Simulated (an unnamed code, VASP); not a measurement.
# GaP (honeycomb GaP bilayer, AB) in two plane-wave programs, part 2 of 2

One calculation is typed for both programs; each brings its own data sets. How far apart do they land? Of the first pair: The structure shown is the start of the unnamed-code relaxation below; VASP solves that cell, so the two are compared at the walk's first step.

VASP 6.6.1 and the unnamed code.

So far: Starting point; the unnamed code: relaxation, PBE with D3(BJ); VASP: single point, PBE with D3(BJ), start cell, pair 1.

### Step 3. VASP: single point, PBE with D3(BJ), start cell, pair 1 (continued)

Level of this step: PBE with D3(BJ); plane waves and PAW (P, Ga_d) (VASP).

Numbers of over 12 decimals in the logs are rounded to 6 here.

OUTCAR, selected parts (step 3):

```text
ion  position               nearest neighbor table
   1  0.667  0.333  0.450-   3 2.29   3 2.29   3 2.29
   2  0.000  0.000  0.540-   4 2.29   4 2.29   4 2.29
   3  0.333  0.667  0.460-   1 2.29   1 2.29   1 2.29
   4  0.667  0.333  0.550-   2 2.29   2 2.29   2 2.29

  LATTYP: Found a hexagonal cell.
 ALAT       =     3.9000000000
 C/A-ratio  =     9.9487179487

 Subroutine GETGRP returns: Found  6 space group operations
 (whereof  6 operations were pure point group operations)

The static configuration has the point symmetry C_3v.

 Found     19 irreducible k-points:

   k-points           NKPTS =     19   k-points in BZ     NKDIM =     19   number of bands    NBANDS=     24

   dimension x,y,z NGX =    28 NGY =   28 NGZ =  256
   dimension x,y,z NGXF=    56 NGYF=   56 NGZF=  512

   ENCUT  =  400.0 eV  29.40 Ry    5.42 a.u.   6.36  6.36 63.27*2*pi/ulx,y,z

   NELECT =      36.0000    total number of electrons

 k-points in reciprocal lattice and weights: Automatic mesh
   0.00000000  0.00000000  0.00000000       0.007
   0.08333333 -0.00000000  0.00000000       0.042
   0.16666667  0.00000000  0.00000000       0.042
   0.25000000  0.00000000  0.00000000       0.042
   0.33333333  0.00000000  0.00000000       0.042
   0.41666667  0.00000000  0.00000000       0.042
   0.50000000  0.00000000  0.00000000       0.021
   0.08333333  0.08333333  0.00000000       0.042
   0.16666667  0.08333333  0.00000000       0.083
[...]
0.33333333  0.25000000  0.00000000       0.083
   0.33333333  0.33333333  0.00000000       0.014

 dipolmoment           0.000000      0.000000     -0.088563 electrons x Angstroem

 average (electrostatic) potential at core
       1 -91.2396       2 -91.6740       3 -73.5618       4 -74.0024

 E-fermi :  -3.0759

 k-point     1 :       0.0000    0.0000    0.0000
  band No.  band energies     occupation
    ...
     14      -5.1988      2.00000
     15      -4.5546      2.00000
     16      -4.5546      2.00000
     17      -4.0868      2.00000
     18      -4.0868      2.00000
     19      -2.3545      0.00000
     20      -1.9942      0.00000
     21      -0.1838      0.00000
     22       0.6400      0.00000
     23       0.6400      0.00000
    ...

 k-point     2 :       0.0833   -0.0000    0.0000
  band No.  band energies     occupation
    ...
     14      -5.5153      2.00000
     15      -4.9836      2.00000
     16      -4.6996      2.00000
     17      -4.6825      2.00000
     18      -4.2160      2.00000
     19      -1.7968      0.00000
     20      -1.4008      0.00000
     21      -0.1203      0.00000
     22       0.5350      0.00000
     23       0.9220      0.00000
    ...

 k-point     3 :       0.1667    0.0000    0.0000
  band No.  band energies     occupation
    ...
     14      -6.5592      2.00000
     15      -5.9915      2.00000
     16      -5.0417      2.00000
     17      -4.7176      2.00000
     18      -4.5306      2.00000
     19      -1.2898      0.00000
     20      -0.8524      0.00000
     21      -0.0584      0.00000
     22       0.7777      0.00000
     23       1.2303      0.00000
    ...

 Edisp (eV)   -0.77629

  Total      -0.95199    -0.95199    -0.03718     0.00000    -0.00000     0.00000
  in kB      -2.98437    -2.98437    -0.11656     0.00000    -0.00000     0.00000
  external pressure =       -2.03 kB  Pullay stress =        0.00 kB

  energy-cutoff  :      400.00
  volume of cell :      511.08
      direct lattice vectors                 reciprocal lattice vectors
     3.900000000  0.000000000  0.000000000     0.256410256  0.148038534  0.000000000
    -1.950000000  3.377499000  0.000000000     0.000000000  0.296077068  0.000000000
     0.000000000  0.000000000 38.800000000     0.000000000  0.000000000  0.025773196

 POSITION                                       TOTAL-FORCE (eV/Angst)
 -----------------------------------------------------------------------------------
      1.95000      1.12583     17.45000        -0.000000     -0.000000     -0.034220
      0.00000      0.00000     20.95000        -0.000000      0.000000      0.056756
     -0.00000      2.25167     17.85000        -0.000000     -0.000000      0.010694
      1.95000      1.12583     21.35000         0.000000     -0.000000     -0.033231
 -----------------------------------------------------------------------------------
    total drift:                                0.000002     -0.000005     -0.000765

  FREE ENERGIE OF THE ION-ELECTRON SYSTEM (eV)
  ---------------------------------------------------
  free  energy   TOTEN  =       -17.2808989008 eV

  energy  without entropy=      -17.2808986046  energy(sigma->0) =      -17.28089875

 vacuum level on the upper side and lower side of the slab         0.922         2.138

 total charge
# of ion       s       p       d       tot
------------------------------------------
    1        1.032   1.494   0.000   2.526
    2        1.032   1.495   0.000   2.528
    3        0.905   0.777   9.996  11.677
    4        0.906   0.776   9.996  11.678
--------------------------------------------------
tot          3.875   4.543  19.991  28.409

[... 3 further parts left out ...]
```

### Step 4. Side by side

Known differences besides the potentials themselves: the unnamed code cuts the interaction across the vacuum, VASP repeats the sheet with a dipole correction (LDIPOL); the cutoff is 420 eV in the unnamed code and 400 eV in VASP. Total energies have different zeros and are not compared.

Forces (eV/Å; atoms numbered as in POSCAR):

| atom | unnamed code x, y, z | VASP x, y, z |
| --- | --- | --- |
| P1 | 0.000, 0.000, -0.029 | 0.000, 0.000, -0.034 |
| P2 | 0.000, 0.000, 0.061 | 0.000, 0.000, 0.057 |
| Ga3 | 0.000, 0.000, 0.006 | 0.000, 0.000, 0.011 |
| Ga4 | 0.000, 0.000, -0.038 | 0.000, 0.000, -0.033 |

The forces differ by 2.7 meV/Å r.m.s., which is 12.3 % of the r.m.s. force of 0.022 eV/Å (both taken over all components). Where the cell holds vacuum, a pressure given here is an average over it and none of the material.

### Step 5. The unnamed code: relaxation, PBE with D3(BJ)

This run makes the geometry at which the two programs are then compared.

The structure compared here is the end of the unnamed-code relaxation.

This is the run of step 2 again, met here at its other cell.

### Step 6. VASP: single point, PBE with D3(BJ), relaxed cell, pair 2

The same cell, functional, mesh and smearing now go to VASP, with its own data sets.

INCAR

```
SYSTEM = GaP
PREC = Accurate
ENCUT = 400
EDIFF = 1E-06
NELM = 120
ISMEAR = -1
SIGMA = 0.05
LREAL = .FALSE.
ALGO = Normal
GGA = PE
IVDW = 12
NBANDS = 24
LORBIT = 11
LWAVE = .FALSE.
LCHARG = .FALSE.
ISIF = 2
LDIPOL = .TRUE.
IDIPOL = 3
DIPOL = 0.5 0.5 0.5
LVHAR = .TRUE.
LASPH = .TRUE.
GGA_COMPAT = .FALSE.
EFERMI = MIDGAP
NELMDL = -8
```

POSCAR

```
GaP
1.0
    3.8776761941      0.0000000000      0.0000000000
   -1.9388380971      3.3581660918      0.0000000000
    0.0000000000      0.0000000000     38.8000000004
P Ga
2 2
Direct
    0.6666666667      0.3333333333      0.4487284099
    0.0000000000      0.0000000000      0.5407420487
    0.3333333333      0.6666666667      0.4598352445
    0.6666666667      0.3333333333      0.5506942969
```

KPOINTS

```
Automatic mesh
0
Gamma
12 12 1
0 0 0
```

The projector-augmented-wave data sets are P and Ga_d (PBE family, release 64).

Launch:

```sh
$ mpirun -np 1 vasp_std
```

Output:

```text
[... set-up lines as in an earlier step ...]
 entering main loop
       N       E                     dE             d eps       ncg     rms          rms(c)
DAV:   1     0.179597521151E+03    0.17960E+03   -0.13325E+04  1144   0.972E+02
DAV:   2     0.149444021555E+01   -0.17810E+03   -0.17430E+03  1168   0.224E+02
DAV:   3    -0.166599218643E+02   -0.18154E+02   -0.18082E+02  1144   0.787E+01
DAV:   4    -0.174255285317E+02   -0.76561E+00   -0.76467E+00  1296   0.179E+01
[...]
DAV:  25    -0.165084605826E+02   -0.27664E-05   -0.41334E-08   792   0.898E-04    0.189E-04
DAV:  26    -0.165084629134E+02   -0.23307E-05   -0.73188E-08   696   0.842E-04    0.538E-05
DAV:  27    -0.165084633603E+02   -0.44695E-06   -0.51151E-09   824   0.420E-04
   1 F= -.17287308E+02 E0= -.17287307E+02  d E =-.227196E-06
```

Parts of OUTCAR (step 6):

```text
 Edisp (eV)   -0.77884

  Total      -0.14858    -0.14858    -0.10152     0.00000    -0.00000    -0.00000
  in kB      -0.47115    -0.47115    -0.32193     0.00000    -0.00000    -0.00000
  external pressure =       -0.42 kB  Pullay stress =        0.00 kB

 POSITION                                       TOTAL-FORCE (eV/Angst)
 -----------------------------------------------------------------------------------
      1.93884      1.11939     17.41066         0.000000      0.000000     -0.004576
      0.00000      0.00000     20.98079         0.000000     -0.000000     -0.003944
     -0.00000      2.23878     17.84161        -0.000000      0.000000      0.004243
      1.93884      1.11939     21.36694        -0.000000      0.000000      0.004277
 -----------------------------------------------------------------------------------
    total drift:                                0.000002     -0.000001      0.000783

  FREE ENERGIE OF THE ION-ELECTRON SYSTEM (eV)
  ---------------------------------------------------
  free  energy   TOTEN  =       -17.2873075311 eV

  energy  without entropy=      -17.2873073040  energy(sigma->0) =      -17.28730742

[... 1 part as in an earlier step ...]

[... 2 further parts left out ...]
[key lines of the parts left out:]
E-fermi :  -3.0571
```

### Step 7. Differences

Compared:

| quantity | unnamed code | VASP | difference |
| --- | --- | --- | --- |
| gap on the k mesh (eV) | 1.347 | 1.354 | -0.007 |

The largest component of a force difference here is 5 meV/Å. A gap on the mesh is an upper bound, since the band edges may lie between its points. Where the cell holds vacuum, a pressure given here is an average over it and none of the material.

### Step 8. Results

```
r.m.s. force difference (single point, PBE with D3(BJ), start cell, pair 1)           : 2.7 meV/Å
difference in gap on the k mesh (single point, PBE with D3(BJ), relaxed cell, pair 2) : -0.0072 eV
```

In words: The r.m.s. force difference is 2.7 meV/Å (single point, PBE with D3(BJ), start cell, pair 1), within the 12 meV/Å picked in this series as the mark of a large difference. Such differences can come from data sets, numerical settings and the points named under the comparisons, not from the functional's error against experiment.

[Lines on the potential files, build, host, timing and source positions are cut from VASP's logs without a mark.]

[Logs are printed without paths, hosts, clocks, repeated set-up lines and the standing remarks that a program may print on its own settings, such as how far it seeks lower states.]

[Hosts, paths, dates, database ids (printed as entryN), source tags and the programs' standing remarks are cut or masked in the printed files.]

[VASP runs that did not converge can be left out without a line of their own.]
